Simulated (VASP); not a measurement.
# LaPtSO (P1) in VASP: single point with HSE06

Aim: the single point of LaPtSO with HSE06.

Program: VASP 6.6.1. These are calculated values, not measurements. Logs are shortened: lines on timing, memory, paths and dates and some standing lists are left out, and cuts for length are marked.

### Step 1. The structure

The typed cell holds 8 atoms: a = 3.970 Å, b = 4.022 Å, c = 8.575 Å, α = 90.77°, β = 89.84°, γ = 90.01°.

The cell was built by a generator and needn't be a form met in nature.

### Step 2. Single point, HSE06

Input file POSCAR:

```
LaPtSO
1.0
    3.9695189500     -0.0003973100      0.0053143700
   -0.0003973100      4.0223395400     -0.0262883600
    0.0118603000     -0.0586714800      8.5746774400
Pt O S La
2 2 2 2
Direct
    0.7480320000      0.2452610000      0.5016580000
    0.2303330000      0.7612370000      0.5011460000
    0.7543360000      0.2440840000      0.0035620000
    0.2501220000      0.7535480000      0.0016130000
    0.2498850000      0.2455000000      0.6929280000
    0.7434660000      0.7416480000      0.3080680000
    0.2571460000      0.2518960000      0.1304050000
    0.7553140000      0.7473270000      0.8647760000
```

Input file INCAR.step1:

```
PREC = Accurate ; ENCUT = 520
EDIFF = 1E-5 ; ISMEAR = 0
SIGMA = 0.0255 ; LREAL = False
LASPH = True ; NELM = 80
ALGO = Normal ; ISIF = 2
LWAVE = True ; LCHARG = False
NBANDS = 43 ; GGA = PE
```

Input file INCAR.step2:

```
PREC = Accurate ; ENCUT = 520
EDIFF = 1E-7 ; ISMEAR = 0
SIGMA = 0.0255 ; LREAL = False
LASPH = True ; NELM = 80
ALGO = Normal ; ISIF = 2
LWAVE = False ; LCHARG = False
GGA = PE ; LHFCALC = True
HFSCREEN = 0.2079 ; PRECFOCK = Fast
NBANDS = 43 ; ISTART = 1
```

Input file KPOINTS:

```
Automatic mesh
0
Gamma
  3 3 1
```

Potentials or basis: VASP PAW PBE potentials, release 64 (Pt, O, S, La).

Started as:

```sh
cat potpaw_PBE.64/Pt/POTCAR potpaw_PBE.64/O/POTCAR potpaw_PBE.64/S/POTCAR potpaw_PBE.64/La/POTCAR > POTCAR
cp INCAR.step1 INCAR
mpirun -np 1 vasp_std > vasp.out
cp INCAR.step2 INCAR
mpirun -np 1 vasp_std > vasp.out
```

OUTCAR:

```text
PREC = Accurate
   ENCUT = 520
   EDIFF = 1E-7
   ISMEAR = 0
   LREAL = False
   LASPH = True
   NELM = 80
   ISIF = 2
   GGA = PE
   LHFCALC = True
   HFSCREEN = 0.2079
   PRECFOCK = Fast
   ISTART = 1

 ion  position               nearest neighbor table
   1  0.748  0.245  0.502-   5 2.57   5 2.58   6 2.60   6 2.61   2 2.73   2 2.82   2 2.83   2 2.92

   2  0.230  0.761  0.501-   5 2.53   6 2.55   6 2.62   5 2.67   1 2.73   1 2.82   1 2.83   1 2.92

   3  0.754  0.244  0.004-   7 2.25   7 2.28   8 2.31   8 2.36
   4  0.250  0.754  0.002-   7 2.28   8 2.29   7 2.31   8 2.32
   5  0.250  0.245  0.693-   2 2.53   1 2.57   1 2.58   2 2.67   8 3.16   8 3.18   8 3.19   8 3.21

   6  0.743  0.742  0.308-   2 2.55   1 2.60   1 2.61   2 2.62   7 3.14   7 3.20   7 3.22
   7  0.257  0.252  0.130-   3 2.25   3 2.28   4 2.28   4 2.31   6 3.14   6 3.20   6 3.22   8 3.62
                             8 3.63   8 3.63   8 3.64
   8  0.755  0.747  0.865-   4 2.29   3 2.31   4 2.32   3 2.36   5 3.16   5 3.18   5 3.19   5 3.21
                             7 3.62   7 3.63   7 3.63   7 3.64

  LATTYP: Found a triclinic cell.
 ALAT       =    11.8361296371
 B/A-ratio  =     0.3398429712
 C/A-ratio  =     0.3353733567
 COS(alpha) =     0.0002076113
 COS(beta)  =     0.0021135358
 COS(gamma) =     0.6893775204

  Lattice vectors:

 A1 = (   0.0126549200,  -8.1033505600,   8.6272541600)
 A2 = (   0.0003973100,  -4.0223395400,   0.0262883600)
 A3 = (   3.9695189500,  -0.0003973100,   0.0053143700)

Analysis of symmetry for initial positions (statically):
=====================================================================
 Subroutine PRICEL returns:
 Original cell was already a primitive cell.

 Routine SETGRP: Setting up the symmetry group for a
 triclinic supercell.

 Subroutine GETGRP returns: Found  1 space group operations
 (whereof  1 operations were pure point group operations)
 out of a pool of  2 trial point group operations.

The static configuration has the point symmetry C_1 .

Analysis of symmetry for dynamics (positions and initial velocities):
=====================================================================
 Subroutine PRICEL returns:
 Original cell was already a primitive cell.

 Routine SETGRP: Setting up the symmetry group for a
 triclinic supercell.

 Subroutine GETGRP returns: Found  1 space group operations
 (whereof  1 operations were pure point group operations)
 out of a pool of  2 trial point group operations.

The dynamic configuration has the point symmetry C_1 .

 Subroutine INISYM returns: Found  1 space group operations
 (whereof  1 operations are pure point group operations),
 and found     1 'primitive' translations

----------------------------------------------------------------------------------------

                                     Primitive cell

  volume of cell :     136.9034

  direct lattice vectors                    reciprocal lattice vectors
     3.969518950 -0.000397310  0.005314370     0.251920163  0.000022607 -0.000348296
    -0.000397310  4.022339540 -0.026288360     0.000022607  0.248622653  0.001701147
     0.011860300 -0.058671480  8.574677440    -0.000156064  0.000762217  0.116627894

  length of vectors
     3.969522527  4.022425464  8.574886367     0.251920405  0.248628474  0.116630489

  position of ions in fractional coordinates (direct lattice)
     0.748032000  0.245261000  0.501658000
     0.230333000  0.761237000  0.501146000
     0.754336000  0.244084000  0.003562000
     0.250122000  0.753548000  0.001613000
     0.249885000  0.245500000  0.692928000
     0.743466000  0.741648000  0.308068000
     0.257146000  0.251896000  0.130405000
     0.755314000  0.747327000  0.864776000

  ion indices of the primitive-cell ions
   primitive index   ion index
                 1           1
                 2           2
                 3           3
                 4           4
                 5           5
                 6           6
                 7           7
                 8           8

----------------------------------------------------------------------------------------

 KPOINTS: Automatic mesh

Automatic generation of k-mesh.
 Grid dimensions read from file:
 generate k-points for:    3    3    1

 Generating k-lattice:

  Cartesian coordinates                     Fractional coordinates (reciprocal lattice)
     0.083973388  0.000007536 -0.000116099     0.333333333 -0.000000000  0.000000000
     0.000007536  0.082874218  0.000567049    -0.000000000  0.333333333  0.000000000
    -0.000156064  0.000762217  0.116627894     0.000000000  0.000000000  1.000000000

  Length of vectors
     0.083973468  0.082876158  0.116630489

  Shift w.r.t. Gamma in fractional coordinates (k-lattice)
     0.000000000  0.000000000  0.000000000

 Subroutine IBZKPT returns following result:
 ===========================================

 Found      5 irreducible k-points:

 Following reciprocal coordinates:
            Coordinates               Weight
  0.000000  0.000000  0.000000      1.000000
  0.333333  0.000000  0.000000      2.000000
  0.000000  0.333333  0.000000      2.000000
  0.333333  0.333333 -0.000000      2.000000
 -0.333333  0.333333  0.000000      2.000000
   k-points           NKPTS =      5   k-points in BZ     NKDIM =      9   number of bands    NBANDS=     43
   number of dos      NEDOS =    301   number of ions     NIONS =      8
   total plane-waves  NPLWV =  57600
   dimension x,y,z NGX =    30 NGY =   30 NGZ =   64
   dimension x,y,z NGXF=    60 NGYF=   60 NGZF=  128
   ions per type =               2   2   2   2
   NGX,Y,Z   is equivalent  to a cutoff of  12.56, 12.40, 12.41 a.u.
   NGXF,Y,Z  is equivalent  to a cutoff of  25.13, 24.80, 24.82 a.u.
 SYSTEM =  unknown system
   PREC   = accura    normal or accurate (medium, high low for compatibility)
   ISTART =      1    job   : 0-new  1-cont  2-samecut
   ICHARG =      0    charge: 1-file 2-atom 10-const
   ISPIN  =      1    spin polarized calculation?
   LNONCOLLINEAR =      F non collinear calculations
   LSORBIT =      F    spin-orbit coupling
   LASPH  =      T    aspherical Exc in radial PAW
   ENCUT  =  520.0 eV  38.22 Ry    6.18 a.u.   7.38  7.48 15.94*2*pi/ulx,y,z
   NELM   =     80;   NELMIN=  2; NELMDL=  0     # of ELM steps
   EDIFF  = 0.1E-06   stopping-criterion for ELM
   LREAL  =      F    real-space projection
   EDIFFG = 0.1E-05   stopping-criterion for IOM
   NSW    =      0    number of steps for IOM
   IBRION =     -1    ionic relax: 0-MD 1-quasi-New 2-CG
   NFREE  =      0    steps in history (QN), initial steepest desc. (CG)
   ISIF   =      2    stress and relaxation
   ISYM   =      3    0-nonsym 1-usesym 2-fastsym
   POTIM  = 0.5000    time-step for ionic-motion
   TEBEG  =    0.0;   TEEND  =   0.0 temperature during run
   PSTRESS=    0.0 pullay stress
   NELECT =      66.0000    total number of electrons
   NUPDOWN=      -1.0000    fix difference up-down
   EMIN   =  10.00;   EMAX   =-10.00  energy-range for DOS
   EFERMI =   0.00;   METHOD = LEGACY
   ISMEAR =     0;   SIGMA  =   0.03  broadening in eV -4-tet -1-fermi 0-gaus
   EFERMI_NEDOS =   21; number of points for ismear=-14 and -15
   IALGO  =     38    algorithm
   IMIX   =      1    mixing-type and parameters
     AMIX     =   0.40;   BMIX     =  1.00
     AMIX_MAG =   1.60;   BMIX_MAG =  1.00
  volume/ion in A,a.u.               =      17.11       115.48
  Fermi-wavevector in a.u.,A,eV,Ry     =   1.283664  2.425774 22.419594  1.647794
  Thomas-Fermi vector in A             =   2.415904
   LORBIT       =      0    0 simple, 1 ext, 2 COOP (PROOUT), +10 PAW based schemes
   GGA     = PE    functional components
   LHFCALC =     T    Hartree Fock is set to
   PRECFOCK=fast      Normal, Fast or Accurate (Low or Medium for compatibility)
   ENCUT4O =  -1.0   cutoff for four orbital integrals eV
   NKREDX  =     1    reduce k-point grid by
   NKREDY  =     1    reduce k-point grid by
   NKREDZ  =     1    reduce k-point grid by
   AEXX    =    0.2500 exact exchange contribution
   HFSCREEN=    0.2079 screening length (either q_TF or 0.3 A-1)
   HFSCREENC=   0.2079 screening length for correlation (either q_TF or 0.3 A-1)
   ENCUTFOCK=  -1.0 apply spherical cutoff to Coloumb kernel
   IVDW    =     0    specifies the selected vdW correction
   LEPSILON=     F    determine dielectric tensor
   LRPA    =     F    only Hartree local field effects (RPA)
 non-spin polarized calculation
 Gauss-broadening in eV      SIGMA  =   0.03
  energy-cutoff  :      520.00
  volume of cell :      136.90
 maximum number of plane-waves:      3705
 NGX is ok and might be reduce to    30
  NGX = 16; NGY = 16; NGZ = 36

 number of electron      66.0000006 magnetization

 Free energy of the ion-electron system (eV)
  ---------------------------------------------------
  ext. energy  EPLUGINS =         0.00000000
  ---------------------------------------------------
  free energy    TOTEN  =       -63.19812582 eV

  energy without entropy =      -63.19812582  energy(sigma->0) =      -63.19812582

 E-fermi :   8.3617     XC(G=0):  -9.2362

 val. band max:        8.2400160793   @ k =  -0.3333   0.3333   0.0000
 cond. band min:       8.4805217884   @ k =   0.3333   0.3333  -0.0000
 fundamental gap:      0.2405057091
 Fermi energy:         8.3617217055

 k-point     1 :       0.0000    0.0000    0.0000
  band No.  band energies     occupation
      1     -25.8834      2.00000
      2     -25.4248      2.00000
      3     -13.1686      2.00000
      4     -12.1037      2.00000
      5      -8.8577      2.00000
      6      -8.8448      2.00000
[... 35 lines left out ...]
     42      13.9090      0.00000
     43      13.9506      0.00000

 k-point     2 :       0.3333    0.0000    0.0000
  band No.  band energies     occupation
      1     -25.7409      2.00000
      2     -25.4402      2.00000
      3     -13.4783      2.00000
      4     -13.1328      2.00000
      5      -8.6065      2.00000
      6      -8.5644      2.00000
[... 35 lines left out ...]
     42      14.0578      0.00000
     43      14.1137      0.00000

 k-point     3 :       0.0000    0.3333    0.0000
  band No.  band energies     occupation
      1     -25.7506      2.00000
      2     -25.4511      2.00000
      3     -13.4129      2.00000
      4     -13.0528      2.00000
      5      -8.6137      2.00000
      6      -8.5480      2.00000
[... 35 lines left out ...]
     42      14.0261      0.00000
     43      14.1275      0.00000

 k-point     4 :       0.3333    0.3333   -0.0000
  band No.  band energies     occupation
      1     -25.6585      2.00000
      2     -25.4108      2.00000
      3     -13.7512      2.00000
      4     -13.6185      2.00000
      5      -9.0604      2.00000
      6      -8.5805      2.00000
[... 35 lines left out ...]
     42      14.0654      0.00000
     43      14.1031      0.00000

 k-point     5 :      -0.3333    0.3333    0.0000
  band No.  band energies     occupation
      1     -25.6586      2.00000
      2     -25.4107      2.00000
      3     -13.7515      2.00000
      4     -13.6182      2.00000
      5      -9.0549      2.00000
      6      -8.5787      2.00000
[... 35 lines left out ...]
     42      14.0695      0.00000
     43      14.0983      0.00000

------------------------ aborting loop because EDIFF is reached ----------------------------------------

  FORCE on cell =-STRESS in cart. coord.  units (eV):
  Direction    XX          YY          ZZ          XY          YZ          ZX
  --------------------------------------------------------------------------------------
  -------------------------------------------------------------------------------------
  Total        2.9648890      1.0973646      2.7212387     -0.9614496      0.5971576     -0.2171551
  in kB       34.6980329     12.8424342     31.8465987    -11.2518242      6.9885221     -2.5413619
  external PRESSURE =      26.4623552 kB  Pullay stress =       0.0000000 kB

 VOLUME and BASIS-vectors are now :
 -----------------------------------------------------------------------------
  energy-cutoff  :      520.00
  volume of cell :      136.90
      direct lattice vectors                 reciprocal lattice vectors
     3.969518950 -0.000397310  0.005314370     0.251920163  0.000022607 -0.000348296
    -0.000397310  4.022339540 -0.026288360     0.000022607  0.248622653  0.001701147
     0.011860300 -0.058671480  8.574677440    -0.000156064  0.000762217  0.116627894

 POSITION                                       TOTAL-FORCE (eV/Angst)
 -----------------------------------------------------------------------------------
      2.97518      0.95679      4.29908        -0.423376      0.386028     -0.000451
      0.91995      3.03246      4.27838         0.243311     -0.139751     -0.073260
      2.99430      0.98128      0.02814         0.039451      0.231826     -0.632227
      0.99258      3.03083     -0.00465         0.175735     -0.278406     -0.312917
      1.00004      0.94673      5.93651         0.110235     -0.143427     -0.383633
      2.95456      2.96479      2.62604         0.184892     -0.021201      0.571948
      1.02219      1.00546      1.11293        -0.235783      0.088902      2.815396
      3.00819      2.95497      7.39954        -0.094465     -0.123970     -1.984857
 -----------------------------------------------------------------------------------
    total drift:                               -0.000110      0.000645     -0.001516

  FREE ENERGIE OF THE ION-ELECTRON SYSTEM (eV)
  ---------------------------------------------------
  free  energy   TOTEN  =       -63.1981258195 eV

  energy  without entropy=      -63.1981258195  energy(sigma->0) =      -63.19812582
```

Run time: 6.4 min. Hardware: 1 thread of Intel Xeon 6975P-C (Granite Rapids), shared host; peak memory 0.37 GiB.

What came out:

- Free energy: -63.1981 eV
- Pressure: 2.6 GPa
- Largest force: 2.827 eV/Å
- Band gap on the k mesh: none (metal or under the smearing width)

Forces in eV/Å, atoms in the order of the input:
```
Pt  -0.423  0.386  0.000
Pt   0.243 -0.140 -0.073
O    0.039  0.232 -0.632
O    0.176 -0.278 -0.313
S    0.110 -0.143 -0.384
S    0.185 -0.021  0.572
La  -0.236  0.089  2.815
La  -0.094 -0.124 -1.985
```

Stress tensor (GPa, compression positive):
```
 3.47 -1.13 -0.25
-1.13  1.28  0.70
-0.25  0.70  3.18
```

Caveat: the k mesh is coarse (spacing up to 0.73 Å⁻¹), so the values aren't converged, least of all with exact exchange; the PAW data sets were made with another functional, which shifts forces and pressure a little. The run has no spin-orbit coupling, so splittings on La, Pt are missing.
